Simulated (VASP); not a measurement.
OSZICAR of a VASP run on MoSe2 (2H layered):

### OSZICAR
```
       N       E                     dE             d eps       ncg     rms          rms(c)
DAV:   1     0.435431388406E+03    0.43543E+03   -0.28410E+04  1160   0.152E+03
DAV:   2     0.111979312118E+01   -0.43431E+03   -0.42442E+03  1224   0.360E+02
DAV:   3    -0.252522537027E+02   -0.26372E+02   -0.26124E+02  1287   0.750E+01
DAV:   4    -0.260327751865E+02   -0.78052E+00   -0.77743E+00  1258   0.119E+01
DAV:   5    -0.260532125854E+02   -0.20437E-01   -0.20430E-01  1331   0.180E+00    0.166E+01
DAV:   6    -0.254325478990E+02    0.62066E+00   -0.41355E+01  1130   0.265E+01    0.104E+01
DAV:   7    -0.234385530596E+02    0.19940E+01   -0.22388E+01  1280   0.195E+01    0.428E+00
DAV:   8    -0.232339467229E+02    0.20461E+00   -0.13146E+00  1342   0.532E+00    0.161E+00
DAV:   9    -0.232364241724E+02   -0.24774E-02   -0.27562E-01  1297   0.241E+00    0.796E-01
DAV:  10    -0.232297327812E+02    0.66914E-02   -0.45162E-02  1451   0.102E+00    0.189E-01
DAV:  11    -0.232304645951E+02   -0.73181E-03   -0.22645E-03  1164   0.295E-01    0.484E-02
DAV:  12    -0.232305283024E+02   -0.63707E-04   -0.43363E-04  1404   0.115E-01    0.218E-02
DAV:  13    -0.232305273848E+02    0.91762E-06   -0.54149E-05  1323   0.383E-02    0.796E-03
DAV:  14    -0.232305279584E+02   -0.57366E-06   -0.57098E-06  1202   0.160E-02    0.222E-03
DAV:  15    -0.232305281045E+02   -0.14604E-06   -0.29201E-07   933   0.317E-03    0.860E-04
DAV:  16    -0.232305281117E+02   -0.72641E-08   -0.10931E-07   811   0.211E-03
   1 F= -.23230528E+02 E0= -.23230528E+02  d E =-.232305E+02
       N       E                     dE             d eps       ncg     rms          rms(c)
DAV:   1    -0.232798408191E+02   -0.49313E-01   -0.36794E+00   992   0.928E+00    0.116E+00
DAV:   2    -0.232874488583E+02   -0.76080E-02   -0.22684E-01  1167   0.192E+00    0.471E-01
DAV:   3    -0.232849362507E+02    0.25126E-02   -0.27968E-02  1246   0.821E-01    0.395E-01
DAV:   4    -0.232833814946E+02    0.15548E-02   -0.65115E-03  1358   0.357E-01    0.189E-01
DAV:   5    -0.232831610473E+02    0.22045E-03   -0.12434E-03  1201   0.174E-01    0.522E-02
DAV:   6    -0.232831451043E+02    0.15943E-04   -0.12518E-04  1271   0.583E-02    0.104E-02
DAV:   7    -0.232831464565E+02   -0.13522E-05   -0.54487E-06  1267   0.126E-02    0.417E-03
DAV:   8    -0.232831469610E+02   -0.50454E-06   -0.85985E-07  1032   0.607E-03    0.697E-04
DAV:   9    -0.232831469425E+02    0.18561E-07   -0.57202E-08   804   0.150E-03
   2 F= -.23283147E+02 E0= -.23283147E+02  d E =-.526188E-01
       N       E                     dE             d eps       ncg     rms          rms(c)
DAV:   1    -0.232854669864E+02   -0.23200E-02   -0.25949E-01   992   0.247E+00    0.303E-01
DAV:   2    -0.232859931520E+02   -0.52617E-03   -0.16478E-02  1167   0.516E-01    0.130E-01
DAV:   3    -0.232858114440E+02    0.18171E-03   -0.23140E-03  1282   0.234E-01    0.110E-01
DAV:   4    -0.232856865333E+02    0.12491E-03   -0.48408E-04  1350   0.979E-02    0.509E-02
DAV:   5    -0.232856750967E+02    0.11437E-04   -0.78864E-05  1176   0.437E-02    0.137E-02
DAV:   6    -0.232856740211E+02    0.10755E-05   -0.80296E-06  1279   0.144E-02    0.261E-03
DAV:   7    -0.232856742293E+02   -0.20818E-06   -0.35828E-07  1074   0.313E-03    0.100E-03
DAV:   8    -0.232856743250E+02   -0.95706E-07   -0.66720E-08   748   0.174E-03
   3 F= -.23285674E+02 E0= -.23285674E+02  d E =-.551462E-01
       N       E                     dE             d eps       ncg     rms          rms(c)
DAV:   1    -0.233832481432E+02   -0.97574E-01   -0.47536E+00   992   0.135E+01    0.183E+00
DAV:   2    -0.233325722665E+02    0.50676E-01   -0.34421E-01  1202   0.308E+00    0.970E-01
DAV:   3    -0.233182331979E+02    0.14339E-01   -0.96069E-02  1189   0.144E+00    0.428E-01
DAV:   4    -0.233124754638E+02    0.57577E-02   -0.30406E-02  1259   0.775E-01    0.234E-01
DAV:   5    -0.233117702905E+02    0.70517E-03   -0.33469E-03  1278   0.271E-01    0.462E-02
DAV:   6    -0.233117317977E+02    0.38493E-04   -0.24859E-04  1158   0.763E-02    0.173E-02
DAV:   7    -0.233117327974E+02   -0.99964E-06   -0.29048E-05  1412   0.250E-02    0.807E-03
DAV:   8    -0.233117322271E+02    0.57030E-06   -0.51056E-06  1249   0.127E-02    0.176E-03
DAV:   9    -0.233117321882E+02    0.38836E-07   -0.23803E-07   922   0.300E-03
   4 F= -.23311732E+02 E0= -.23311732E+02  d E =-.260579E-01
       N       E                     dE             d eps       ncg     rms          rms(c)
DAV:   1    -0.235775676721E+02   -0.26584E+00   -0.16214E+01   992   0.249E+01    0.345E+00
DAV:   2    -0.234065590668E+02    0.17101E+00   -0.12171E+00  1217   0.583E+00    0.184E+00
DAV:   3    -0.233538230600E+02    0.52736E-01   -0.32920E-01  1165   0.270E+00    0.789E-01
DAV:   4    -0.233339293969E+02    0.19894E-01   -0.96445E-02  1258   0.141E+00    0.441E-01
DAV:   5    -0.233311605081E+02    0.27689E-02   -0.10992E-02  1269   0.493E-01    0.855E-02
DAV:   6    -0.233309844349E+02    0.17607E-03   -0.75766E-04  1141   0.131E-01    0.311E-02
DAV:   7    -0.233309773687E+02    0.70663E-05   -0.95287E-05  1342   0.439E-02    0.143E-02
DAV:   8    -0.233309751338E+02    0.22349E-05   -0.16259E-05  1299   0.230E-02    0.330E-03
DAV:   9    -0.233309751272E+02    0.66020E-08   -0.74713E-07  1087   0.529E-03
   5 F= -.23330975E+02 E0= -.23330975E+02  d E =-.453008E-01
       N       E                     dE             d eps       ncg     rms          rms(c)
DAV:   1    -0.233312082673E+02   -0.23313E-03   -0.15257E-02   992   0.760E-01    0.102E-01
DAV:   2    -0.233310438940E+02    0.16437E-03   -0.10764E-03  1185   0.173E-01    0.539E-02
DAV:   3    -0.233309990018E+02    0.44892E-04   -0.27111E-04  1232   0.790E-02    0.234E-02
DAV:   4    -0.233309819233E+02    0.17078E-04   -0.92656E-05  1264   0.431E-02    0.126E-02
DAV:   5    -0.233309801376E+02    0.17856E-05   -0.11046E-05  1319   0.155E-02    0.270E-03
DAV:   6    -0.233309801086E+02    0.29021E-07   -0.98811E-07  1062   0.478E-03
   6 F= -.23330980E+02 E0= -.23330980E+02  d E =-.453058E-01
       N       E                     dE             d eps       ncg     rms          rms(c)
DAV:   1    -0.233312291333E+02   -0.24900E-03   -0.42399E-02   992   0.112E+00    0.137E-01
DAV:   2    -0.233311860843E+02    0.43049E-04   -0.31547E-03  1187   0.238E-01    0.682E-02
DAV:   3    -0.233311211959E+02    0.64888E-04   -0.73286E-04  1254   0.127E-01    0.550E-02
DAV:   4    -0.233310784026E+02    0.42793E-04   -0.13146E-04  1272   0.520E-02    0.231E-02
DAV:   5    -0.233310744482E+02    0.39544E-05   -0.17532E-05  1230   0.193E-02    0.718E-03
DAV:   6    -0.233310740328E+02    0.41542E-06   -0.16146E-06  1318   0.653E-03    0.171E-03
DAV:   7    -0.233310738765E+02    0.15627E-06   -0.19658E-07   903   0.194E-03    0.497E-04
DAV:   8    -0.233310738444E+02    0.32122E-07   -0.19736E-08   629   0.857E-04
   7 F= -.23331074E+02 E0= -.23331074E+02  d E =-.937358E-04
       N       E                     dE             d eps       ncg     rms          rms(c)
DAV:   1    -0.233311630860E+02   -0.89209E-04   -0.68387E-03   992   0.449E-01    0.550E-02
DAV:   2    -0.233311590546E+02    0.40314E-05   -0.50406E-04  1187   0.953E-02    0.271E-02
DAV:   3    -0.233311502881E+02    0.87666E-05   -0.11599E-04  1254   0.507E-02    0.220E-02
DAV:   4    -0.233311441064E+02    0.61816E-05   -0.21144E-05  1271   0.208E-02    0.925E-03
DAV:   5    -0.233311438411E+02    0.26530E-06   -0.28054E-06  1229   0.774E-03    0.288E-03
DAV:   6    -0.233311438322E+02    0.89458E-08   -0.25244E-07   898   0.263E-03
   8 F= -.23331144E+02 E0= -.23331144E+02  d E =-.163724E-03
```

Q: Which electronic solver shows in the log?

A: It is blocked Davidson (ALGO = Normal, or the opening steps of other solvers). The INCAR had ALGO = Normal.

Q: Can the final energy be trusted as converged?

A: The electronic and ionic loops converged, but that alone doesn't settle the energy. The cell's shape relaxed at fixed volume (ISIF = 4) while the plane-wave set stayed that of the starting cell, so a fresh static run on the final cell should give the energy to use. The run stopped with EDIFF = 1E-7, NELM = 100, NSW = 30 and EDIFFG = -0.01 after 8 ionic steps (vdW-DF2, plane waves, VASP's PBE PAW potentials (set 64)).

The compound is MoSe2 in the 2H layered structure. This cell is one point of a volume scan, at 1.06 of the reference volume. Symmetry was kept, so distortions that lower it aren't found.
